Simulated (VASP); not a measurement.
# Tl2GeI6 (Fm-3m) in VASP: single point with PBE

Aim: the single point of Tl2GeI6 with PBE.

Everything below comes from runs of VASP 6.6.1. Logs are shortened: lines on timing, memory, paths and dates and some standing lists are left out, and cuts for length are marked.

## (1) The crystal as given

It takes space group Fm-3m (No. 225, cubic). Conventional cell: a = 11.277 Å, b = 11.277 Å, c = 11.277 Å, α = 90.00°, β = 90.00°, γ = 90.00°. Tl (site symmetry -43m) has 12 I at 3.99 Å as nearest neighbours. Ge (site symmetry m-3m) is surrounded by 6 I at 2.79 Å. I (site symmetry 4mm) is surrounded by 1 Ge at 2.79 Å.

The cell was built by a generator and needn't be a form met in nature.

## (2) Single point, PBE

Contents of INCAR:

```
ALGO = Normal ; EDIFF = 1E-6
ENCUT = 520 ; GGA = PE
ISIF = 2 ; ISMEAR = -1
LASPH = T ; LCHARG = F
LREAL = F ; LWAVE = F
NBANDS = 51 ; NELM = 60
PREC = Accurate ; SIGMA = 0.02
```

Contents of KPOINTS:

```
k-points
0
Gamma
  4 4 4
```

Contents of POSCAR:

```
Tl2GeI6
1.0
    0.0000000000      5.6385736936      5.6385736936
    5.6385736936      0.0000000000      5.6385736936
    5.6385736936      5.6385736936      0.0000000000
Tl Ge I
2 1 6
Direct
    0.2500000000      0.2500000000      0.2500000000
    0.7500000000      0.7500000000      0.7500000000
    0.0000000000      0.0000000000      0.0000000000
    0.2470504786      0.7529495214      0.7529495214
    0.2470504786      0.7529495214      0.2470504786
    0.7529495214      0.2470504786      0.7529495214
    0.7529495214      0.2470504786      0.2470504786
    0.7529495214      0.7529495214      0.2470504786
    0.2470504786      0.2470504786      0.7529495214
```

Potentials or basis: VASP PAW PBE potentials, release 64 (Tl_d, Ge_d, I).

Run with:

```console
> cat potpaw_PBE.64/Tl_d/POTCAR potpaw_PBE.64/Ge_d/POTCAR potpaw_PBE.64/I/POTCAR > POTCAR
> mpirun -np 1 vasp_std > vasp.out
```

OUTCAR:

```text
EDIFF = 1E-6
   ENCUT = 520
   GGA = PE
   ISIF = 2
   ISMEAR = -1
   LASPH = T
   LREAL = F
   NELM = 60
   PREC = Accurate

 ion  position               nearest neighbor table
   1  0.250  0.250  0.250-
   2  0.750  0.750  0.750-
   3  0.000  0.000  0.000-   4 2.79   5 2.79   6 2.79   7 2.79   8 2.79   9 2.79
   4  0.247  0.753  0.753-   3 2.79
   5  0.247  0.753  0.247-   3 2.79
   6  0.753  0.247  0.753-   3 2.79
   7  0.753  0.247  0.247-   3 2.79
   8  0.753  0.753  0.247-   3 2.79
   9  0.247  0.247  0.753-   3 2.79

  LATTYP: Found a face centered cubic cell.
 ALAT       =    11.2771473872

  Lattice vectors:

 A1 = (   0.0000000000,   5.6385736936,   5.6385736936)
 A2 = (   5.6385736936,   0.0000000000,   5.6385736936)
 A3 = (   5.6385736936,   5.6385736936,   0.0000000000)

Analysis of symmetry for initial positions (statically):
=====================================================================
 Subroutine PRICEL returns:
 Original cell was already a primitive cell.

 Routine SETGRP: Setting up the symmetry group for a
 face centered cubic supercell.

 Subroutine GETGRP returns: Found 48 space group operations
 (whereof 48 operations were pure point group operations)
 out of a pool of 48 trial point group operations.

The static configuration has the point symmetry O_h .

Analysis of symmetry for dynamics (positions and initial velocities):
=====================================================================
 Subroutine PRICEL returns:
 Original cell was already a primitive cell.

 Routine SETGRP: Setting up the symmetry group for a
 face centered cubic supercell.

 Subroutine GETGRP returns: Found 48 space group operations
 (whereof 48 operations were pure point group operations)
 out of a pool of 48 trial point group operations.

The dynamic configuration has the point symmetry O_h .

 Subroutine INISYM returns: Found 48 space group operations
 (whereof 48 operations are pure point group operations),
 and found     1 'primitive' translations

----------------------------------------------------------------------------------------

                                     Primitive cell

  volume of cell :     358.5401

  direct lattice vectors                    reciprocal lattice vectors
     0.000000000  5.638573694  5.638573694    -0.088674907  0.088674907  0.088674907
     5.638573694  0.000000000  5.638573694     0.088674907 -0.088674907  0.088674907
     5.638573694  5.638573694  0.000000000     0.088674907  0.088674907 -0.088674907

  length of vectors
     7.974147390  7.974147390  7.974147390     0.153589445  0.153589445  0.153589445

  position of ions in fractional coordinates (direct lattice)
     0.250000000  0.250000000  0.250000000
     0.750000000  0.750000000  0.750000000
     0.000000000  0.000000000  0.000000000
     0.247050479  0.752949521  0.752949521
     0.247050479  0.752949521  0.247050479
     0.752949521  0.247050479  0.752949521
     0.752949521  0.247050479  0.247050479
     0.752949521  0.752949521  0.247050479
     0.247050479  0.247050479  0.752949521

  ion indices of the primitive-cell ions
   primitive index   ion index
                 1           1
                 2           2
                 3           3
                 4           4
                 5           5
                 6           6
                 7           7
                 8           8
                 9           9

----------------------------------------------------------------------------------------

 KPOINTS: k-points

Automatic generation of k-mesh.
 Grid dimensions read from file:
 generate k-points for:    4    4    4

 Generating k-lattice:

  Cartesian coordinates                     Fractional coordinates (reciprocal lattice)
    -0.022168727  0.022168727  0.022168727     0.250000000  0.000000000  0.000000000
     0.022168727 -0.022168727  0.022168727     0.000000000  0.250000000  0.000000000
     0.022168727  0.022168727 -0.022168727     0.000000000  0.000000000  0.250000000

  Length of vectors
     0.038397361  0.038397361  0.038397361

  Shift w.r.t. Gamma in fractional coordinates (k-lattice)
     0.000000000  0.000000000  0.000000000

 Subroutine IBZKPT returns following result:
 ===========================================

 Found      8 irreducible k-points:

 Following reciprocal coordinates:
            Coordinates               Weight
  0.000000  0.000000  0.000000      1.000000
  0.250000  0.000000  0.000000      8.000000
  0.500000  0.000000  0.000000      4.000000
  0.250000  0.250000  0.000000      6.000000
  0.500000  0.250000  0.000000     24.000000
 -0.250000  0.250000  0.000000     12.000000
  0.500000  0.500000  0.000000      3.000000
 -0.250000  0.500000  0.250000      6.000000
   k-points           NKPTS =      8   k-points in BZ     NKDIM =      8   number of bands    NBANDS=     51
   number of dos      NEDOS =    301   number of ions     NIONS =      9
   total plane-waves  NPLWV = 216000
   dimension x,y,z NGX =    60 NGY =   60 NGZ =   60
   dimension x,y,z NGXF=   120 NGYF=  120 NGZF=  120
   ions per type =               2   1   6
   NGX,Y,Z   is equivalent  to a cutoff of  12.51, 12.51, 12.51 a.u.
   NGXF,Y,Z  is equivalent  to a cutoff of  25.02, 25.02, 25.02 a.u.
 SYSTEM =  unknown system
   PREC   = accura    normal or accurate (medium, high low for compatibility)
   ISTART =      0    job   : 0-new  1-cont  2-samecut
   ICHARG =      2    charge: 1-file 2-atom 10-const
   ISPIN  =      1    spin polarized calculation?
   LNONCOLLINEAR =      F non collinear calculations
   LSORBIT =      F    spin-orbit coupling
   LASPH  =      T    aspherical Exc in radial PAW
   ENCUT  =  520.0 eV  38.22 Ry    6.18 a.u.  14.83 14.83 14.83*2*pi/ulx,y,z
   NELM   =     60;   NELMIN=  2; NELMDL= -5     # of ELM steps
   EDIFF  = 0.1E-05   stopping-criterion for ELM
   LREAL  =      F    real-space projection
[... 7 lines left out ...]
   TEBEG  =    0.0;   TEEND  =   0.0 temperature during run
   PSTRESS=    0.0 pullay stress
   NELECT =      82.0000    total number of electrons
   NUPDOWN=      -1.0000    fix difference up-down
   EMIN   =  10.00;   EMAX   =-10.00  energy-range for DOS
   EFERMI =   0.00;   METHOD = LEGACY
   ISMEAR =    -1;   SIGMA  =   0.02  broadening in eV -4-tet -1-fermi 0-gaus
   EFERMI_NEDOS =   21; number of points for ismear=-14 and -15
   IALGO  =     38    algorithm
   IMIX   =      4    mixing-type and parameters
     AMIX     =   0.40;   BMIX     =  1.00
     AMIX_MAG =   1.60;   BMIX_MAG =  1.00
  volume/ion in A,a.u.               =      39.84       268.84
  Fermi-wavevector in a.u.,A,eV,Ry     =   1.001152  1.891904 13.637203  1.002306
  Thomas-Fermi vector in A             =   2.133556
   LORBIT       =      0    0 simple, 1 ext, 2 COOP (PROOUT), +10 PAW based schemes
   GGA     = PE    functional components
   LHFCALC =     F    Hartree Fock is set to
   AEXX    =    0.0000 exact exchange contribution
   IVDW    =     0    specifies the selected vdW correction
   LEPSILON=     F    determine dielectric tensor
   LRPA    =     F    only Hartree local field effects (RPA)
 non-spin polarized calculation
  energy-cutoff  :      520.00
  volume of cell :      358.54
 maximum number of plane-waves:      9684
   NGX = 29   NGY = 29   NGZ = 29

 number of electron      82.0000018 magnetization

 Free energy of the ion-electron system (eV)
  ---------------------------------------------------
  ext. energy  EPLUGINS =         0.00000000
  ---------------------------------------------------
  free energy    TOTEN  =       -21.10058601 eV

  energy without entropy =      -21.09284531  energy(sigma->0) =      -21.09671566

 E-fermi :   2.7312     XC(G=0):  -8.2689

 val. band max:        2.7162457627   @ k =   0.0000   0.0000   0.0000
 cond. band min:       2.7458620724   @ k =   0.2500   0.0000   0.0000
 fundamental gap:      0.0296163097
 Fermi energy:         2.7312329774

 k-point     1 :       0.0000    0.0000    0.0000
  band No.  band energies     occupation
      1     -22.2056      2.00000
      2     -22.2056      2.00000
      3     -22.1883      2.00000
      4     -22.1883      2.00000
      5     -22.1883      2.00000
      6      -9.9727      2.00000
[... 43 lines left out ...]
     50       7.2469      0.00000
     51       7.2469      0.00000

 k-point     2 :       0.2500    0.0000    0.0000
  band No.  band energies     occupation
      1     -22.2056      2.00000
      2     -22.2056      2.00000
      3     -22.1883      2.00000
      4     -22.1883      2.00000
      5     -22.1883      2.00000
      6      -9.9036      2.00000
[... 43 lines left out ...]
     50       7.1448      0.00000
     51       7.1448      0.00000

 k-point     3 :       0.5000    0.0000    0.0000
  band No.  band energies     occupation
      1     -22.2056      2.00000
      2     -22.2056      2.00000
      3     -22.1883      2.00000
      4     -22.1883      2.00000
      5     -22.1883      2.00000
      6      -9.8124      2.00000
[... 43 lines left out ...]
     50       7.5148      0.00000
     51       7.5148      0.00000

 k-point     4 :       0.2500    0.2500    0.0000
  band No.  band energies     occupation
      1     -22.2056      2.00000
      2     -22.2056      2.00000
      3     -22.1883      2.00000
      4     -22.1883      2.00000
      5     -22.1883      2.00000
      6      -9.8821      2.00000
[... 43 lines left out ...]
     50       6.8846      0.00000
     51       6.8846      0.00000

 k-point     5 :       0.5000    0.2500    0.0000
  band No.  band energies     occupation
      1     -22.2056      2.00000
      2     -22.2056      2.00000
      3     -22.1883      2.00000
      4     -22.1883      2.00000
      5     -22.1883      2.00000
      6      -9.7924      2.00000
[... 43 lines left out ...]
     50       7.2542      0.00000
     51       7.2616      0.00000

 k-point     6 :      -0.2500    0.2500    0.0000
  band No.  band energies     occupation
      1     -22.2056      2.00000
      2     -22.2056      2.00000
      3     -22.1883      2.00000
      4     -22.1883      2.00000
      5     -22.1883      2.00000
      6      -9.8212      2.00000
[... 43 lines left out ...]
     50       6.8614      0.00000
     51       7.5127      0.00000

 k-point     7 :       0.5000    0.5000    0.0000
  band No.  band energies     occupation
      1     -22.2056      2.00000
      2     -22.2056      2.00000
      3     -22.1883      2.00000
      4     -22.1883      2.00000
      5     -22.1883      2.00000
      6      -9.7690      2.00000
[... 43 lines left out ...]
     50       7.0123      0.00000
     51       7.1068      0.00000

 k-point     8 :      -0.2500    0.5000    0.2500
  band No.  band energies     occupation
      1     -22.2056      2.00000
      2     -22.2056      2.00000
      3     -22.1883      2.00000
      4     -22.1883      2.00000
      5     -22.1883      2.00000
      6      -9.7617      2.00000
[... 43 lines left out ...]
     50       7.1006      0.00000
     51       7.1006      0.00000

------------------------ aborting loop because EDIFF is reached ----------------------------------------

  FORCE on cell =-STRESS in cart. coord.  units (eV):
  Direction    XX          YY          ZZ          XY          YZ          ZX
  --------------------------------------------------------------------------------------
  -------------------------------------------------------------------------------------
  Total       -0.0631317     -0.0631317     -0.0631317      0.0000000      0.0000000      0.0000000
  in kB       -0.2821112     -0.2821112     -0.2821112      0.0000000      0.0000000      0.0000000
  external PRESSURE =      -0.2821112 kB  Pullay stress =       0.0000000 kB

 VOLUME and BASIS-vectors are now :
 -----------------------------------------------------------------------------
  energy-cutoff  :      520.00
  volume of cell :      358.54
      direct lattice vectors                 reciprocal lattice vectors
     0.000000000  5.638573694  5.638573694    -0.088674907  0.088674907  0.088674907
     5.638573694  0.000000000  5.638573694     0.088674907 -0.088674907  0.088674907
     5.638573694  5.638573694  0.000000000     0.088674907  0.088674907 -0.088674907

 POSITION                                       TOTAL-FORCE (eV/Angst)
 -----------------------------------------------------------------------------------
      2.81929      2.81929      2.81929        -0.000000     -0.000000     -0.000000
      8.45786      8.45786      8.45786        -0.000000      0.000000      0.000000
      0.00000      0.00000      0.00000        -0.000000      0.000000      0.000000
      8.49112      5.63857      5.63857         0.003503      0.000000      0.000000
      5.63857      2.78602      5.63857        -0.000000     -0.003503      0.000000
      5.63857      8.49112      5.63857        -0.000000      0.003503      0.000000
      2.78602      5.63857      5.63857        -0.003503      0.000000      0.000000
      5.63857      5.63857      8.49112        -0.000000      0.000000      0.003503
      5.63857      5.63857      2.78602        -0.000000      0.000000     -0.003503
 -----------------------------------------------------------------------------------
    total drift:                               -0.000000     -0.000000     -0.000000

  FREE ENERGIE OF THE ION-ELECTRON SYSTEM (eV)
  ---------------------------------------------------
  free  energy   TOTEN  =       -21.1005860083 eV

  energy  without entropy=      -21.0928453145  energy(sigma->0) =      -21.09671566
```

Run time: 2.7 min. Hardware: 1 thread of Intel Xeon Platinum 8375C at 2.90GHz (Ice Lake), shared host; peak memory 0.56 GiB.

What came out:

| Item | Value |
| --- | --- |
| Free energy | -21.1006 eV |
| Pressure | 0.0 GPa |
| Largest force | 0.004 eV/Å |
| Band gap on the k mesh | none (metal or under the smearing width) |

Forces on the atoms (eV/Å):
```
Tl   0.000  0.000  0.000
Tl   0.000  0.000  0.000
Ge   0.000  0.000  0.000
I    0.004  0.000  0.000
I    0.000 -0.004  0.000
I    0.000  0.004  0.000
I   -0.004  0.000  0.000
I    0.000  0.000  0.004
I    0.000  0.000 -0.004
```
